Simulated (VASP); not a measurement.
Calculation: revTPSS meta-GGA, VASP's PBE PAW potentials (set 64) (plane waves; VASP).

Input for VASP

### POSCAR
```
Mg2Si
1.0
  0.0000000000   3.2016413902   3.2016413902
  3.2016413902   0.0000000000   3.2016413902
  3.2016413902   3.2016413902   0.0000000000
Mg Si
2 1
Cart
  1.6008206951   1.6008206951   1.6008206951
  4.8024620853   4.8024620853   4.8024620853
  6.4032827804   6.4032827804   6.4032827804
```

INCAR:
```
SYSTEM = Mg2Si
PREC = Accurate; ENCUT = 520; LREAL = F
LASPH = T
EDIFF = 1E-7; NELM = 100; ALGO = Normal
LMIXTAU = T
ISMEAR = 0; SIGMA = 0.05
METAGGA = RTPSS
ISIF = 2
LWAVE = F; LCHARG = F
```

KPOINTS:
```
Automatic mesh
0
Gamma
6 6 6
0 0 0
```

POTCAR, in this order: Mg Si (PBE.64 set). Program: vasp_std.

Output of the run:

OUTCAR:
```
 ion  position               nearest neighbor table
   1  0.250  0.250  0.250-   3 2.77   3 2.77   3 2.77   3 2.77   2 3.20   2 3.20   2 3.20   2 3.20
                             2 3.20   2 3.20
   2  0.750  0.750  0.750-   3 2.77   3 2.77   3 2.77   3 2.77   1 3.20   1 3.20   1 3.20   1 3.20
                             1 3.20   1 3.20
   3  0.000  0.000  0.000-   1 2.77   2 2.77   2 2.77   2 2.77   2 2.77   1 2.77   1 2.77   1 2.77
  LATTYP: Found a face centered cubic cell.
 ALAT       =     6.4032827804
 Subroutine PRICEL returns:
 Original cell was already a primitive cell.
 Subroutine GETGRP returns: Found 48 space group operations
The static configuration has the point symmetry O_h .
The dynamic configuration has the point symmetry O_h .
 Subroutine INISYM returns: Found 48 space group operations
 Subroutine IBZKPT returns following result:
 Found     16 irreducible k-points:

 Following reciprocal coordinates:
            Coordinates               Weight
  0.000000  0.000000  0.000000      1.000000
  0.166667  0.000000  0.000000      8.000000
  0.333333  0.000000  0.000000      8.000000
  0.500000  0.000000  0.000000      4.000000
  0.166667  0.166667  0.000000      6.000000
  0.333333  0.166667  0.000000     24.000000
  0.500000  0.166667  0.000000     24.000000
 -0.333333  0.166667  0.000000     24.000000
 -0.166667  0.166667  0.000000     12.000000
  0.333333  0.333333  0.000000      6.000000
  0.500000  0.333333  0.000000     24.000000
 -0.333333  0.333333  0.000000     12.000000
  0.500000  0.500000  0.000000      3.000000
  0.500000  0.333333  0.166667     24.000000
 -0.333333  0.333333  0.166667     24.000000
 -0.333333  0.500000  0.166667     12.000000
   k-points           NKPTS =     16   k-points in BZ     NKDIM =     16   number of bands    NBANDS=      8
   number of dos      NEDOS =    301   number of ions     NIONS =      3
   total plane-waves  NPLWV =  46656
   dimension x,y,z NGX =    36 NGY =   36 NGZ =   36
   dimension x,y,z NGXF=    72 NGYF=   72 NGZF=   72
   ions per type =               2   1
   PREC   = accura    normal or accurate (medium, high low for compatibility)
   ISTART =      0    job   : 0-new  1-cont  2-samecut
   ICHARG =      2    charge: 1-file 2-atom 10-const
   ISPIN  =      1    spin polarized calculation?
   LNONCOLLINEAR =      F non collinear calculations
   LSORBIT =      F    spin-orbit coupling
   INIWAV =      1    electr: 0-lowe 1-rand  2-diag
   ENCUT  =  520.0 eV  38.22 Ry    6.18 a.u.   8.42  8.42  8.42*2*pi/ulx,y,z
   NELM   =    100;   NELMIN=  2; NELMDL= -5     # of ELM steps
   EDIFF  = 0.1E-06   stopping-criterion for ELM
   LREAL  =      F    real-space projection
   NLSPLINE    = F    spline interpolate recip. space projectors
   LMAXMIX     =    2 max onsite mixed and CHGCAR
   VOSKOWN=      0    Vosko Wilk Nusair interpolation
   EDIFFG = 0.1E-05   stopping-criterion for IOM
   NSW    =      0    number of steps for IOM
   NBLOCK =      1;   KBLOCK =      1    inner block; outer block
   IBRION =     -1    ionic relax: 0-MD 1-quasi-New 2-CG
   NFREE  =      0    steps in history (QN), initial steepest desc. (CG)
   ISIF   =      2    stress and relaxation
   ISYM   =      2    0-nonsym 1-usesym 2-fastsym
   TEIN   =    0.0    initial temperature
   TEBEG  =    0.0;   TEEND  =   0.0 temperature during run
   SMASS  =  -3.00    Nose mass-parameter (am)
   PSTRESS=    0.0 pullay stress
   NELECT =       8.0000    total number of electrons
   EFERMI =   0.00;   METHOD = LEGACY
   ISMEAR =     0;   SIGMA  =   0.05  broadening in eV -4-tet -1-fermi 0-gaus
   IALGO  =     38    algorithm
   LDIAG  =      T    sub-space diagonalisation (order eigenvalues)
   IMIX   =      4    mixing-type and parameters
     AMIX     =   0.40;   BMIX     =  1.00
     AMIX_MAG =   1.60;   BMIX_MAG =  1.00
     AMIN     =   0.10
...
```

**OSZICAR**
```
       N       E                     dE             d eps       ncg     rms          rms(c)
DAV:   1     0.705783192307E+01    0.70578E+01   -0.32682E+03   256   0.846E+02
DAV:   2    -0.118457344589E+02   -0.18904E+02   -0.18071E+02   376   0.103E+02
DAV:   3    -0.126698354689E+02   -0.82410E+00   -0.74697E+00   424   0.198E+01
DAV:   4    -0.126747972852E+02   -0.49618E-02   -0.49618E-02   408   0.160E+00
DAV:   5    -0.126748522054E+02   -0.54920E-04   -0.54920E-04   408   0.128E-01    0.484E+00
DAV:   6    -0.133443250244E+02   -0.66947E+00   -0.39876E+00   256   0.290E+01    0.325E+00
DAV:   7    -0.130668926745E+02    0.27743E+00   -0.10902E+00   304   0.870E+00    0.587E-01
DAV:   8    -0.132634937599E+02   -0.19660E+00   -0.35716E-01   256   0.791E+00    0.587E-01
DAV:   9    -0.132767295174E+02   -0.13236E-01   -0.78729E-02   256   0.440E+00    0.328E-01
DAV:  10    -0.132986609102E+02   -0.21931E-01   -0.49066E-02   272   0.294E+00    0.117E-01
DAV:  11    -0.133042066241E+02   -0.55457E-02   -0.20126E-02   256   0.166E+00    0.111E-01
DAV:  12    -0.133045416067E+02   -0.33498E-03   -0.21213E-03   264   0.451E-01    0.565E-02
DAV:  13    -0.133057110335E+02   -0.11694E-02   -0.13386E-03   336   0.295E-01    0.161E-02
DAV:  14    -0.133058325897E+02   -0.12156E-03   -0.15792E-04   312   0.180E-01    0.153E-02
DAV:  15    -0.133058331192E+02   -0.52950E-06   -0.62462E-06   344   0.386E-02    0.169E-02
DAV:  16    -0.133058334097E+02   -0.29049E-06   -0.99475E-06   272   0.155E-02    0.328E-03
DAV:  17    -0.133058344330E+02   -0.10233E-05   -0.15544E-06   336   0.153E-02    0.287E-03
DAV:  18    -0.133058344376E+02   -0.45633E-08   -0.87805E-08   280   0.443E-03
   1 F= -.13305834E+02 E0= -.13305725E+02  d E =-.219471E-03
```

### OUTCAR
```
------------------------ aborting loop because EDIFF is reached ----------------------------------------
  FORCE on cell =-STRESS in cart. coord.  units (eV):
  Direction    XX          YY          ZZ          XY          YZ          ZX
  --------------------------------------------------------------------------------------
  Total       -0.6580979     -0.6580979     -0.6580979      0.0000000      0.0000000     -0.0000000
  in kB      -16.0639747    -16.0639747    -16.0639747      0.0000000      0.0000000     -0.0000000
  external PRESSURE =     -16.0639747 kB  Pullay stress =       0.0000000 kB
  volume of cell :       65.64
      direct lattice vectors                 reciprocal lattice vectors
     0.000000000  3.201641390  3.201641390    -0.156169895  0.156169895  0.156169895
     3.201641390  0.000000000  3.201641390     0.156169895 -0.156169895  0.156169895
     3.201641390  3.201641390  0.000000000     0.156169895  0.156169895 -0.156169895
 POSITION                                       TOTAL-FORCE (eV/Angst)
 -----------------------------------------------------------------------------------
      1.60082      1.60082      1.60082         0.000000      0.000000      0.000000
      4.80246      4.80246      4.80246        -0.000000     -0.000000     -0.000000
      0.00000      0.00000      0.00000         0.000000     -0.000000      0.000000
 -----------------------------------------------------------------------------------
    total drift:                               -0.000000     -0.000000     -0.000000
  FREE ENERGIE OF THE ION-ELECTRON SYSTEM (eV)
  ---------------------------------------------------
  free  energy   TOTEN  =       -13.3058344376 eV

  energy  without entropy=      -13.3056149664  energy(sigma->0) =      -13.30572470
```
(Selected blocks of OUTCAR.)

The compound is Mg2Si in the antifluorite structure. This cell is one point of a volume scan, at 1.03 of the reference volume.
